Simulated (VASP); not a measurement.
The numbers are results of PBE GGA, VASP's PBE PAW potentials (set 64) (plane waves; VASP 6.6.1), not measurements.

Input for VASP

POSCAR:
```
NbC
1
    0.0000000000     2.2350000000     2.2350000000
    2.2350000000     0.0000000000     2.2350000000
    2.2350000000     2.2350000000     0.0000000000
Nb C
1 1
Direct
  0.0000000000   0.0000000000   0.0000000000
  0.5000000000   0.5000000000   0.5000000000
```

### KPOINTS
```
Automatic
0
Gamma
 13 13 13
```

INCAR:
```
ALGO = Normal
EDIFF = 1E-6
EDIFFG = -0.01
ENCUT = 530
GGA = PE
IBRION = 2
ISIF = 3
ISMEAR = 1
LASPH = .TRUE.
LCHARG = .FALSE.
LMAXMIX = 4
LREAL = .FALSE.
LWAVE = .FALSE.
NELM = 100
NSW = 60
PREC = Accurate
SIGMA = 0.1
SYSTEM = NbC
```

POTCAR, in this order: Nb_sv C (PBE.64 set). Program: vasp_std.

Output

OSZICAR:
```
       N       E                     dE             d eps       ncg     rms          rms(c)
DAV:   1     0.151034082044E+03    0.15103E+03   -0.93217E+03  2016   0.144E+03
DAV:   2    -0.146982506615E+02   -0.16573E+03   -0.15848E+03  2264   0.501E+02
DAV:   3    -0.236735493032E+02   -0.89753E+01   -0.85907E+01  2888   0.947E+01
DAV:   4    -0.242839740622E+02   -0.61042E+00   -0.60468E+00  3068   0.247E+01
DAV:   5    -0.243151972271E+02   -0.31223E-01   -0.31206E-01  3076   0.428E+00    0.131E+01
DAV:   6    -0.206758973959E+02    0.36393E+01   -0.19284E+01  3116   0.386E+01    0.393E+00
DAV:   7    -0.205494263347E+02    0.12647E+00   -0.76875E-01  2868   0.939E+00    0.232E+00
DAV:   8    -0.205464892787E+02    0.29371E-02   -0.11033E-01  2980   0.396E+00    0.659E-01
DAV:   9    -0.205446191847E+02    0.18701E-02   -0.15697E-02  2900   0.127E+00    0.316E-01
DAV:  10    -0.205450267663E+02   -0.40758E-03   -0.11725E-03  3076   0.446E-01    0.761E-02
DAV:  11    -0.205449897076E+02    0.37059E-04   -0.23938E-04  2740   0.120E-01    0.212E-02
DAV:  12    -0.205449903620E+02   -0.65436E-06   -0.15238E-05  3156   0.507E-02    0.576E-03
DAV:  13    -0.205449900179E+02    0.34406E-06   -0.52095E-07  1664   0.971E-03
   1 F= -.20544990E+02 E0= -.20545141E+02  d E =-.205450E+02
       N       E                     dE             d eps       ncg     rms          rms(c)
DAV:   1    -0.206166216328E+02   -0.71631E-01   -0.26621E+00  2148   0.261E+01    0.218E+00
DAV:   2    -0.205523513750E+02    0.64270E-01   -0.25397E-01  2604   0.752E+00    0.830E-01
DAV:   3    -0.205388321422E+02    0.13519E-01   -0.39727E-02  3364   0.202E+00    0.226E-01
DAV:   4    -0.205393393999E+02   -0.50726E-03   -0.84713E-03  3416   0.830E-01    0.215E-01
DAV:   5    -0.205400865260E+02   -0.74713E-03   -0.59969E-04  3244   0.206E-01    0.124E-01
DAV:   6    -0.205406695147E+02   -0.58299E-03   -0.17790E-03  3736   0.328E-01    0.265E-02
DAV:   7    -0.205406612457E+02    0.82690E-05   -0.39973E-05  2444   0.652E-02    0.916E-03
DAV:   8    -0.205406596469E+02    0.15988E-05   -0.81809E-06  3320   0.284E-02    0.780E-03
DAV:   9    -0.205406608353E+02   -0.11885E-05   -0.58232E-07  1208   0.114E-02    0.152E-03
DAV:  10    -0.205406609453E+02   -0.10993E-06   -0.14269E-07  1176   0.567E-03
   2 F= -.20540661E+02 E0= -.20540793E+02  d E =0.432907E-02
       N       E                     dE             d eps       ncg     rms          rms(c)
DAV:   1    -0.205808971242E+02   -0.40236E-01   -0.11864E+00  2128   0.173E+01    0.151E+00
DAV:   2    -0.205511461653E+02    0.29751E-01   -0.10330E-01  2488   0.487E+00    0.542E-01
DAV:   3    -0.205454075133E+02    0.57387E-02   -0.20710E-02  3432   0.146E+00    0.167E-01
DAV:   4    -0.205458466113E+02   -0.43910E-03   -0.23704E-03  3496   0.425E-01    0.140E-01
DAV:   5    -0.205464430704E+02   -0.59646E-03   -0.10054E-03  3688   0.238E-01    0.454E-02
DAV:   6    -0.205464986024E+02   -0.55532E-04   -0.13746E-04  2356   0.104E-01    0.180E-02
DAV:   7    -0.205464939230E+02    0.46793E-05   -0.65409E-05  3644   0.968E-02    0.112E-02
DAV:   8    -0.205464946465E+02   -0.72346E-06   -0.36203E-06  2100   0.250E-02
   3 F= -.20546495E+02 E0= -.20546639E+02  d E =-.150463E-02
```

### OUTCAR
```
------------------------ aborting loop because EDIFF is reached ----------------------------------------
  FORCE on cell =-STRESS in cart. coord.  units (eV):
  Direction    XX          YY          ZZ          XY          YZ          ZX
  --------------------------------------------------------------------------------------
  Total        0.0019913      0.0019913      0.0019913      0.0000000      0.0000000      0.0000000
  in kB        0.1416814      0.1416814      0.1416814      0.0000000      0.0000000      0.0000000
  external PRESSURE =       0.1416814 kB  Pullay stress =       0.0000000 kB
  volume of cell :       22.52
      direct lattice vectors                 reciprocal lattice vectors
     0.000000000  2.241301901  2.241301901    -0.223084628  0.223084628  0.223084628
     2.241301901 -0.000000000  2.241301901     0.223084628 -0.223084628  0.223084628
     2.241301901  2.241301901  0.000000000     0.223084628  0.223084628 -0.223084628
  FREE ENERGIE OF THE ION-ELECTRON SYSTEM (eV)
  ---------------------------------------------------
  free  energy   TOTEN  =       -20.5464946465 eV

  energy  without entropy=      -20.5469268030  energy(sigma->0) =      -20.54663870

 reached required accuracy - stopping structural energy minimisation
```
(Selected blocks of OUTCAR.)

File CONTCAR:
```
NbC
   1.00000000000000
     0.0000000000000000    2.2413019013443338    2.2413019013443338
     2.2413019013443338   -0.0000000000000000    2.2413019013443338
     2.2413019013443338    2.2413019013443338    0.0000000000000000
  Nb              C
     1     1
Direct
     0.0000000000000000    0.0000000000000000    0.0000000000000000
     0.5000000000000000    0.5000000000000000    0.5000000000000000
```

The compound is NbC in the rock salt structure. This run relaxes it. Symmetry was kept, so distortions that lower it aren't found. The electron count is odd and the run is not spin-polarised, which forces a metal.
